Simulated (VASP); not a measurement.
All values below come from PBE GGA, VASP's PBE PAW potentials (set 64) (plane waves; VASP).

A VASP calculation is set up with these files.

INCAR:
```
ISIF = 2   # forces and stress, cell fixed
ENCUT = 400   # plane-wave cut-off (eV)
NSW = 60
SIGMA = 0.05   # width (eV)
NELM = 100   # most electronic steps
NUPDOWN = 1
EDIFF = 1E-5
ISPIN = 2
NELECT = 565.0
MAGMOM = 63*0.0159
LCHARG = .False.
NELMIN = 4
LWAVE = .False.
ISYM = 0
LORBIT = 10
ISMEAR = 0
ALGO = Fast   # Davidson, then RMM-DIIS
LREAL = Auto
PREC = Normal
SYSTEM = Zn31Se32
IBRION = 2   # conjugate gradients
LMAXMIX = 4   # l cut-off of mixed one-centre charges
EDIFFG = -0.03   # ionic stop
LASPH = .True.
GGA = PE   # PBE
```

**KPOINTS**
```
Automatic mesh
0
gamma
1 1 1
```

File POSCAR:
```
Zn31Se32
1
   11.4825331920     0.0000000000     0.0000000000
    0.0000000000    11.4825331920     0.0000000000
   -0.0000000000    -0.0000000000    11.4825331920
Zn Se
31 32
Direct
  0.5000000000   0.0000000000   0.0000000000
  0.7500000000   0.2500000000   0.0000000000
  0.7500000000   0.0000000000   0.2500000000
  0.0000000000   0.0000000000   0.0000000000
  0.2500000000   0.2500000000   0.0000000000
  0.5000000000   0.5000000000   0.0000000000
  0.7500000000   0.7500000000   0.0000000000
  0.2500000000   0.0000000000   0.2500000000
  0.5000000000   0.2500000000   0.2500000000
  0.7500000000   0.5000000000   0.2500000000
  0.5000000000   0.0000000000   0.5000000000
  0.7500000000   0.2500000000   0.5000000000
  0.7500000000   0.0000000000   0.7500000000
  0.0000000000   0.5000000000   0.0000000000
  0.2500000000   0.7500000000   0.0000000000
  0.0000000000   0.2500000000   0.2500000000
  0.2500000000   0.5000000000   0.2500000000
  0.5000000000   0.7500000000   0.2500000000
  0.0000000000   0.0000000000   0.5000000000
  0.2500000000   0.2500000000   0.5000000000
  0.7500000000   0.7500000000   0.5000000000
  0.2500000000   0.0000000000   0.7500000000
  0.5000000000   0.2500000000   0.7500000000
  0.7500000000   0.5000000000   0.7500000000
  0.0000000000   0.7500000000   0.2500000000
  0.0000000000   0.5000000000   0.5000000000
  0.2500000000   0.7500000000   0.5000000000
  0.0000000000   0.2500000000   0.7500000000
  0.2500000000   0.5000000000   0.7500000000
  0.5000000000   0.7500000000   0.7500000000
  0.0000000000   0.7500000000   0.7500000000
  0.6250000000   0.1250000000   0.1250000000
  0.8750000000   0.3750000000   0.1250000000
  0.8750000000   0.1250000000   0.3750000000
  0.1250000000   0.1250000000   0.1250000000
  0.3750000000   0.3750000000   0.1250000000
  0.6250000000   0.6250000000   0.1250000000
  0.8750000000   0.8750000000   0.1250000000
  0.3750000000   0.1250000000   0.3750000000
  0.6254110000   0.3791210000   0.3785040000
  0.8750000000   0.6250000000   0.3750000000
  0.6250000000   0.1250000000   0.6250000000
  0.8750000000   0.3750000000   0.6250000000
  0.8750000000   0.1250000000   0.8750000000
  0.1250000000   0.6250000000   0.1250000000
  0.3750000000   0.8750000000   0.1250000000
  0.1250000000   0.3750000000   0.3750000000
  0.3759330000   0.6266830000   0.3753560000
  0.6250000000   0.8750000000   0.3750000000
  0.1250000000   0.1250000000   0.6250000000
  0.3760700000   0.3791300000   0.6264600000
  0.6245310000   0.6225700000   0.6284010000
  0.8750000000   0.8750000000   0.6250000000
  0.3750000000   0.1250000000   0.8750000000
  0.6250000000   0.3750000000   0.8750000000
  0.8750000000   0.6250000000   0.8750000000
  0.1250000000   0.8750000000   0.3750000000
  0.1250000000   0.6250000000   0.6250000000
  0.3750000000   0.8750000000   0.6250000000
  0.1250000000   0.3750000000   0.8750000000
  0.3750000000   0.6250000000   0.8750000000
  0.6250000000   0.8750000000   0.8750000000
  0.1250000000   0.8750000000   0.8750000000
```

POTCAR, in this order: Zn Se (PBE.64 set). Program: vasp_gam.

The resulting files:

OSZICAR:
```
...
RMM:   7    -0.185292842420E+03    0.33306E-04   -0.20022E-04  1235   0.232E-02    0.282E-02
RMM:   8    -0.185292842837E+03   -0.41755E-06   -0.54395E-05   951   0.991E-03
   2 F= -.18529284E+03 E0= -.18527366E+03  d E =-.142993E+00  mag=     1.0000
       N       E                     dE             d eps       ncg     rms          rms(c)
DAV:   1    -0.185321402548E+03   -0.28560E-01   -0.35306E+01  1456   0.967E+00    0.993E-01
RMM:   2    -0.185343112971E+03   -0.21710E-01   -0.25621E-01  1360   0.101E+00    0.370E-01
RMM:   3    -0.185345548968E+03   -0.24360E-02   -0.33242E-02  1360   0.355E-01    0.228E-01
RMM:   4    -0.185345671702E+03   -0.12273E-03   -0.55545E-03  1383   0.173E-01    0.188E-01
RMM:   5    -0.185345571449E+03    0.10025E-03   -0.15249E-03  1360   0.746E-02    0.811E-02
RMM:   6    -0.185345623677E+03   -0.52228E-04   -0.47316E-04  1370   0.332E-02    0.516E-02
RMM:   7    -0.185345621815E+03    0.18617E-05   -0.11114E-04  1144   0.178E-02    0.249E-02
RMM:   8    -0.185345622851E+03   -0.10363E-05   -0.38697E-05   914   0.825E-03
   3 F= -.18534562E+03 E0= -.18532640E+03  d E =-.195773E+00  mag=     1.0000
       N       E                     dE             d eps       ncg     rms          rms(c)
DAV:   1    -0.185345898385E+03   -0.27657E-03   -0.52822E-01  1520   0.119E+00    0.122E-01
RMM:   2    -0.185346231061E+03   -0.33268E-03   -0.38328E-03  1360   0.117E-01    0.465E-02
RMM:   3    -0.185346272219E+03   -0.41158E-04   -0.50173E-04  1358   0.424E-02    0.289E-02
RMM:   4    -0.185346275186E+03   -0.29673E-05   -0.81377E-05  1264   0.196E-02
   4 F= -.18534628E+03 E0= -.18532706E+03  d E =-.196425E+00  mag=     1.0000
       N       E                     dE             d eps       ncg     rms          rms(c)
DAV:   1    -0.185363201634E+03   -0.16929E-01   -0.55408E+00  1408   0.400E+00    0.489E-01
RMM:   2    -0.185369201552E+03   -0.59999E-02   -0.70330E-02  1360   0.446E-01    0.164E-01
RMM:   3    -0.185369882036E+03   -0.68048E-03   -0.87686E-03  1360   0.171E-01    0.126E-01
RMM:   4    -0.185369875206E+03    0.68300E-05   -0.13431E-03  1382   0.744E-02    0.951E-02
RMM:   5    -0.185369841311E+03    0.33895E-04   -0.37131E-04  1349   0.371E-02    0.376E-02
RMM:   6    -0.185369846088E+03   -0.47768E-05   -0.10258E-04  1164   0.155E-02    0.212E-02
RMM:   7    -0.185369846981E+03   -0.89360E-06   -0.20332E-05   872   0.812E-03
   5 F= -.18536985E+03 E0= -.18535061E+03  d E =-.235718E-01  mag=     1.0000
       N       E                     dE             d eps       ncg     rms          rms(c)
DAV:   1    -0.185370153631E+03   -0.30754E-03   -0.94481E+00  1440   0.521E+00    0.633E-01
RMM:   2    -0.185380451654E+03   -0.10298E-01   -0.12058E-01  1360   0.585E-01    0.216E-01
RMM:   3    -0.185381630484E+03   -0.11788E-02   -0.15044E-02  1360   0.223E-01    0.167E-01
RMM:   4    -0.185381625144E+03    0.53396E-05   -0.23163E-03  1383   0.979E-02    0.127E-01
RMM:   5    -0.185381569942E+03    0.55202E-04   -0.67111E-04  1360   0.493E-02    0.455E-02
RMM:   6    -0.185381575998E+03   -0.60558E-05   -0.16623E-04  1285   0.202E-02    0.266E-02
RMM:   7    -0.185381577562E+03   -0.15636E-05   -0.33063E-05   916   0.107E-02
   6 F= -.18538158E+03 E0= -.18536233E+03  d E =-.353024E-01  mag=     1.0000
       N       E                     dE             d eps       ncg     rms          rms(c)
DAV:   1    -0.185388407105E+03   -0.68311E-02   -0.33703E+00  1424   0.311E+00    0.322E-01
RMM:   2    -0.185392403929E+03   -0.39968E-02   -0.45385E-02  1360   0.315E-01    0.112E-01
RMM:   3    -0.185392991838E+03   -0.58791E-03   -0.59325E-03  1366   0.117E-01    0.993E-02
RMM:   4    -0.185393003915E+03   -0.12078E-04   -0.80500E-04  1384   0.496E-02    0.762E-02
RMM:   5    -0.185392983065E+03    0.20850E-04   -0.22949E-04  1327   0.251E-02    0.251E-02
RMM:   6    -0.185392988071E+03   -0.50061E-05   -0.48510E-05   959   0.106E-02
   7 F= -.18539299E+03 E0= -.18537374E+03  d E =-.114105E-01  mag=     1.0000
       N       E                     dE             d eps       ncg     rms          rms(c)
DAV:   1    -0.185369667193E+03    0.23316E-01   -0.25755E+01  1392   0.862E+00    0.902E-01
RMM:   2    -0.185400599269E+03   -0.30932E-01   -0.35354E-01  1360   0.901E-01    0.319E-01
RMM:   3    -0.185405215774E+03   -0.46165E-02   -0.46616E-02  1368   0.333E-01    0.278E-01
RMM:   4    -0.185405360368E+03   -0.14459E-03   -0.63349E-03  1388   0.150E-01    0.228E-01
RMM:   5    -0.185405171413E+03    0.18896E-03   -0.20617E-03  1362   0.732E-02    0.676E-02
RMM:   6    -0.185405200305E+03   -0.28892E-04   -0.35989E-04  1360   0.302E-02    0.433E-02
RMM:   7    -0.185405178707E+03    0.21597E-04   -0.71222E-05  1013   0.150E-02    0.223E-02
RMM:   8    -0.185405171677E+03    0.70300E-05   -0.56375E-05   972   0.864E-03
   8 F= -.18540517E+03 E0= -.18538592E+03  d E =-.235941E-01  mag=     1.0000
       N       E                     dE             d eps       ncg     rms          rms(c)
DAV:   1    -0.185405936634E+03   -0.75793E-03   -0.29226E+00  1456   0.283E+00    0.332E-01
RMM:   2    -0.185410393628E+03   -0.44570E-02   -0.51287E-02  1360   0.315E-01    0.107E-01
RMM:   3    -0.185411035091E+03   -0.64146E-03   -0.64516E-03  1366   0.117E-01    0.102E-01
RMM:   4    -0.185411047423E+03   -0.12331E-04   -0.89993E-04  1376   0.521E-02    0.781E-02
RMM:   5    -0.185411023220E+03    0.24203E-04   -0.27132E-04  1317   0.270E-02    0.224E-02
RMM:   6    -0.185411026619E+03   -0.33987E-05   -0.48513E-05   949   0.107E-02
   9 F= -.18541103E+03 E0= -.18539176E+03  d E =-.585494E-02  mag=     1.0000
       N       E                     dE             d eps       ncg     rms          rms(c)
DAV:   1    -0.185407636203E+03    0.33870E-02   -0.30777E+00  1408   0.290E+00    0.343E-01
RMM:   2    -0.185412335064E+03   -0.46989E-02   -0.54667E-02  1360   0.325E-01    0.111E-01
RMM:   3    -0.185413037859E+03   -0.70279E-03   -0.69911E-03  1368   0.121E-01    0.107E-01
RMM:   4    -0.185413047332E+03   -0.94729E-05   -0.89395E-04  1378   0.530E-02    0.809E-02
RMM:   5    -0.185413022590E+03    0.24741E-04   -0.29826E-04  1327   0.278E-02    0.227E-02
RMM:   6    -0.185413025733E+03   -0.31424E-05   -0.49468E-05   951   0.110E-02
  10 F= -.18541303E+03 E0= -.18539376E+03  d E =-.785406E-02  mag=     1.0000
       N       E                     dE             d eps       ncg     rms          rms(c)
DAV:   1    -0.185412803554E+03    0.21904E-03   -0.10622E-01  1504   0.540E-01    0.668E-02
RMM:   2    -0.185412970035E+03   -0.16648E-03   -0.19947E-03  1360   0.609E-02    0.224E-02
RMM:   3    -0.185412995983E+03   -0.25948E-04   -0.25613E-04  1237   0.228E-02    0.207E-02
RMM:   4    -0.185412996204E+03   -0.22169E-06   -0.34946E-05   861   0.105E-02
  11 F= -.18541300E+03 E0= -.18539373E+03  d E =-.782453E-02  mag=     1.0000
       N       E                     dE             d eps       ncg     rms          rms(c)
DAV:   1    -0.185412975437E+03    0.20546E-04   -0.31848E-02  1384   0.294E-01    0.368E-02
RMM:   2    -0.185413025330E+03   -0.49892E-04   -0.55866E-04  1339   0.328E-02    0.911E-03
RMM:   3    -0.185413031949E+03   -0.66191E-05   -0.65132E-05   939   0.122E-02    0.876E-03
RMM:   4    -0.185413032509E+03   -0.56047E-06   -0.10477E-05   795   0.559E-03
  12 F= -.18541303E+03 E0= -.18539376E+03  d E =-.786083E-02  mag=     1.0000
       N       E                     dE             d eps       ncg     rms          rms(c)
DAV:   1    -0.185414446224E+03   -0.14143E-02   -0.72676E-01  1440   0.150E+00    0.185E-01
RMM:   2    -0.185415262126E+03   -0.81590E-03   -0.90313E-03  1360   0.171E-01    0.631E-02
RMM:   3    -0.185415357951E+03   -0.95825E-04   -0.11686E-03  1366   0.642E-02    0.422E-02
RMM:   4    -0.185415365678E+03   -0.77278E-05   -0.18707E-04  1388   0.292E-02    0.333E-02
RMM:   5    -0.185415364218E+03    0.14601E-05   -0.44239E-05   984   0.141E-02
  13 F= -.18541536E+03 E0= -.18539609E+03  d E =-.233171E-02  mag=     1.0000
```

**OUTCAR**
```
------------------------ aborting loop because EDIFF is reached ----------------------------------------
  FORCE on cell =-STRESS in cart. coord.  units (eV):
  Direction    XX          YY          ZZ          XY          YZ          ZX
  --------------------------------------------------------------------------------------
  Total        3.8687907      3.8460053      3.8587092     -0.0136960      0.0107050     -0.0210034
  in kB        4.0942343      4.0701212      4.0835653     -0.0144941      0.0113288     -0.0222274
  external PRESSURE =       4.0826403 kB  Pullay stress =       0.0000000 kB
  volume of cell :     1513.96
      direct lattice vectors                 reciprocal lattice vectors
    11.482533192  0.000000000  0.000000000     0.087088797  0.000000000  0.000000000
     0.000000000 11.482533192  0.000000000     0.000000000  0.087088797  0.000000000
     0.000000000  0.000000000 11.482533192     0.000000000  0.000000000  0.087088797
  FREE ENERGIE OF THE ION-ELECTRON SYSTEM (eV)
  ---------------------------------------------------
  free  energy   TOTEN  =      -185.4153642182 eV

  energy  without entropy=     -185.3768148614  energy(sigma->0) =     -185.39608954

 total charge

# of ion       s       p       d       tot
------------------------------------------
    1        0.523   0.424   9.782  10.729
    2        0.519   0.422   9.783  10.724
    3        0.519   0.422   9.783  10.724
    4        0.519   0.423   9.783  10.725
    5        0.519   0.422   9.783  10.724
    6        0.518   0.420   9.783  10.720
    7        0.519   0.421   9.783  10.723
    8        0.519   0.422   9.783  10.724
    9        0.522   0.418   9.781  10.721
   10        0.522   0.418   9.781  10.722
   11        0.518   0.420   9.783  10.721
   12        0.522   0.418   9.781  10.722
   13        0.519   0.422   9.783  10.724
   14        0.523   0.424   9.782  10.729
   15        0.519   0.421   9.783  10.723
   16        0.519   0.422   9.783  10.724
   17        0.522   0.418   9.781  10.721
   18        0.522   0.418   9.781  10.722
   19        0.523   0.425   9.782  10.730
   20        0.522   0.418   9.781  10.722
   21        0.522   0.418   9.781  10.721
   22        0.519   0.422   9.783  10.724
   23        0.522   0.418   9.781  10.722
   24        0.522   0.418   9.781  10.722
   25        0.519   0.422   9.783  10.724
   26        0.518   0.420   9.783  10.720
   27        0.522   0.418   9.781  10.721
   28        0.519   0.422   9.783  10.724
   29        0.522   0.419   9.781  10.722
   30        0.522   0.418   9.781  10.721
   31        0.519   0.422   9.783  10.724
   32        1.434   2.420   0.026   3.881
   33        1.434   2.420   0.026   3.880
   34        1.434   2.420   0.026   3.880
   35        1.434   2.422   0.026   3.881
   36        1.433   2.418   0.025   3.877
   37        1.433   2.418   0.025   3.876
   38        1.434   2.422   0.026   3.881
   39        1.433   2.419   0.025   3.877
   40        1.450   2.382   0.025   3.858
   41        1.433   2.418   0.025   3.876
   42        1.433   2.418   0.025   3.877
   43        1.433   2.418   0.025   3.876
   44        1.434   2.422   0.026   3.881
   45        1.434   2.419   0.026   3.880
   46        1.434   2.419   0.026   3.880
   47        1.433   2.418   0.025   3.877
   48        1.450   2.382   0.025   3.857
   49        1.433   2.418   0.025   3.876
   50        1.434   2.420   0.026   3.881
   51        1.450   2.383   0.025   3.858
   52        1.450   2.383   0.025   3.858
   53        1.434   2.420   0.026   3.880
   54        1.434   2.420   0.026   3.880
   55        1.433   2.418   0.025   3.876
   56        1.435   2.419   0.026   3.880
   57        1.434   2.419   0.026   3.880
   58        1.433   2.418   0.025   3.876
   59        1.433   2.418   0.025   3.876
   60        1.434   2.419   0.026   3.880
   61        1.433   2.418   0.025   3.876
   62        1.434   2.419   0.026   3.880
   63        1.434   2.422   0.026   3.881
--------------------------------------------------
tot         62.087  90.303 304.064 456.454

 magnetization (x)

# of ion       s       p       d       tot
------------------------------------------
    1       -0.001   0.001   0.003   0.003
    2       -0.001   0.000   0.002   0.002
    3       -0.001   0.000   0.002   0.002
    4       -0.001   0.000   0.002   0.002
    5       -0.001   0.000   0.002   0.002
    6       -0.000  -0.000   0.002   0.001
    7       -0.001   0.000   0.002   0.002
    8       -0.001   0.000   0.002   0.002
    9       -0.001   0.001   0.004   0.004
   10       -0.001   0.001   0.004   0.004
   11       -0.000  -0.000   0.002   0.001
   12       -0.001   0.001   0.004   0.004
   13       -0.001   0.000   0.002   0.002
   14       -0.001   0.001   0.003   0.003
   15       -0.001   0.000   0.002   0.002
   16       -0.001   0.000   0.002   0.002
   17       -0.001   0.001   0.004   0.004
   18       -0.001   0.001   0.004   0.004
...
```
(Selected blocks of OUTCAR.)

**CONTCAR**
```
Zn31Se32
   1.00000000000000
    11.4825331920000000    0.0000000000000000    0.0000000000000000
     0.0000000000000000   11.4825331920000000    0.0000000000000000
     0.0000000000000000    0.0000000000000000   11.4825331920000000
  Zn              Se
    31    32
Direct
     0.5000811423898611    0.0004296635916514    0.0001810376243886
     0.7491161982025420    0.2508257442978798    0.9995645871121051
     0.7491111332683704    0.9994191026433427    0.2510597086359119
     0.0000498146286608    0.0000755755734083    0.0001140445272075
     0.2511137340313226    0.2510457320047678    0.0008457403526088
     0.5000077088340645    0.5000602256310098    0.0002619893347954
     0.7490783801605124    0.7491440352166597    0.0007167586071620
     0.2511745344125439    0.0009996707596658    0.2512086728566908
     0.5064233398227510    0.2541558063076617    0.2541422198748853
     0.7460398894713780    0.4937712740821752    0.2542056085974396
     0.4999883311873142    0.0002652231607848    0.4999690541905863
     0.7459797487031492    0.2541201087129281    0.4937468611636545
     0.7489932883422007    0.0007601318726390    0.7490228325840849
     0.0000270125271781    0.4999925158778344    0.0003005749843696
     0.2508820776054140    0.7492605222324562    0.9995015705844468
     0.0007729466927753    0.2510385367670623    0.2511091056471191
     0.2539899817592754    0.5061646131211421    0.2539964696017267
     0.4940077388149318    0.7462850838724426    0.2539491079050810
     0.9999599093822046    0.0002555465590851    0.5000919723183598
     0.2538502049905138    0.2539083880396664    0.5062789928426549
     0.7462953924405832    0.7462429770773927    0.5062808079187839
     0.2509548458199820    0.9994845791801988    0.7491522335296875
     0.4938619358765395    0.2539204867521968    0.7461959197767793
     0.7462129397977064    0.5059861258149269    0.7462659406725555
     0.9993413578450804    0.7492037508656437    0.2510962523413439
     0.0000875400122327    0.5000734058402069    0.5000277188575522
     0.2538664617061493    0.7462802220906668    0.4939611176507211
     0.9994680642436005    0.2508954021315923    0.7491152836390814
     0.2537719579659788    0.4940063344672143    0.7463843066019387
     0.5061470166567025    0.7462810595364212    0.7463134111433107
     0.0006086230313823    0.7492006427306526    0.7491000464837387
     0.6252622718903846    0.1248629701142533    0.1250197284553620
     0.8752176912126498    0.3747731460884079    0.1249714681392700
     0.8752146444234267    0.1248843278551184    0.3748349583818839
     0.1250947733182753    0.1251066711065557    0.1251341811568239
     0.3752404252387664    0.3751444670895439    0.1263472791901754
     0.6249407346929132    0.6248923211243650    0.1262919288523149
     0.8749817564540149    0.8750868849944583    0.1251176107544330
     0.3752793225981007    0.1264983544655549    0.3752725772973895
     0.6197686337227376    0.3806430381939758    0.3806224912665807
     0.8738918507332658    0.6249104947804081    0.3751955478554280
     0.6248413396681120    0.1262759628915439    0.6248365017159619
     0.8739578299730569    0.3751021526572217    0.6248688961453289
     0.8749979700713010    0.1250073734055141    0.8750264556119746
     0.1247843268284859    0.6253132836877112    0.1249377450052771
     0.3748377090562082    0.8754833289109527    0.1248775258052215
     0.1262562635560196    0.3751814468510105    0.3752350987411510
     0.3800309068122842    0.6202743013088595    0.3800545981638826
     0.6249036053815920    0.8739975429783433    0.3752624840061608
     0.1248120834115795    0.1247846731462262    0.6252621625735336
     0.3797923989800979    0.3801557099585041    0.6204019116254494
     0.6201406918685524    0.6200912241560513    0.6204690003238754
     0.8752791456051469    0.8754239294278292    0.6252751109093467
     0.3747801343385569    0.1248642120382493    0.8753116918221201
     0.6248870990148878    0.3750642885780289    0.8740554733684353
     0.8753059895895002    0.6252703278376694    0.8753392925122188
     0.1247745332823166    0.8754711200841722    0.3748552190892654
     0.1261303334804694    0.6249499735873042    0.6249323048124358
     0.3751791188097929    0.8740916867968527    0.6248946232738892
     0.1247735209608493    0.3747738646439679    0.8754259141655856
     0.3750935815809031    0.6249823656832607    0.8740438152578802
     0.6252254822131964    0.8754693458618845    0.8753840580434403
     0.1250055806096531    0.8751207228848290    0.8750033977171255
```

The cell is charged, with a uniform compensating background. The supercell is sampled at Γ alone, which is coarse: total energies, pressure and levels can be off, energies of defects by several tenths of an eV.

The cell is a supercell with a defect, built from ZnSe (zinc blende): vac_Zn, charge -1. Its hole ends spread over the Se atoms of the whole cell, in fractionally filled levels (hence the entropy term). The four Se atoms around the vacancy have the largest moments, but only 0.055 to 0.058 μB each, and relax almost alike. PBE and the smearing both favour this state. The Jahn–Teller-distorted state with the hole on one Se, which spin resonance finds, isn't reached here.
